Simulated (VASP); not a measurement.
VASP runs on AuZn (CsCl type) share one base input (PBE GGA, plane waves, VASP's PBE PAW potentials (set 64)) and change the settings named in each case.

KPOINTS:
```
Regular mesh
0
gamma
 10 11 10
```

POSCAR:
```
AuZn
1
    3.1968130000     0.0000000000     0.0000000000
    0.0000000000     3.0925390000     0.0000000000
    0.0000000000     0.0000000000     3.2034120000
Zn Au
1 1
Direct
  0.5000000000   0.5000000000   0.5000000000
  0.0251430000   0.0000000000   0.0000000000
```

INCAR:
```
SYSTEM = AuZn
PREC = Accurate
ENCUT = 400
EDIFF = 1E-6
NELM = 100
ALGO = Normal
LREAL = .FALSE.
LASPH = .TRUE.
ISMEAR = 1
SIGMA = 0.1
GGA = PE
LMAXMIX = 6
LWAVE = .FALSE.
LCHARG = .FALSE.
ISIF = 2
```

POTCAR, in this order: Zn Au (PBE.64 set). Program: vasp_std.

```csv
change,E(σ→0) (eV/atom),pressure (GPa),largest force (eV/Å),−TS (eV),irreducible k-points
base run,-2.3664,2.74,0.286,0.0000,216
KPOINTS 1×1×1 Γ-centred mesh,-2.4925,7.29,0.322,-0.0185,1
KPOINTS 3×3×3 Γ-centred mesh,-2.2477,0.52,0.309,-0.0077,8
KPOINTS 4×4×4 Γ-centred mesh,-2.3542,2.75,0.264,-0.0044,27
KPOINTS 7×8×7 Γ-centred mesh,-2.3641,2.75,0.293,-0.0006,80
KPOINTS 8×9×8 Γ-centred mesh,-2.3662,2.82,0.274,0.0001,125
KPOINTS 13×14×13 Γ-centred mesh,-2.3656,2.89,0.286,0.0002,392
KPOINTS 15×16×15 Γ-centred mesh,-2.3650,2.73,0.285,0.0003,576
```
 Unless said otherwise, spin-orbit coupling is left out, though it shifts the bands of the heavy elements here.

Left out are runs that ran out of time, are held back, or changed the cell or the kind of run, fixed moments of cells without a moment, rows past the twelfth, gaps on odd meshes, pressures of charged cells and columns that move by less than the noise.

The compound is AuZn in the CsCl type structure. The cell was not relaxed at this level, it is distorted from the ideal structure. The electron count is odd and the run is not spin-polarised, which forces a metal.
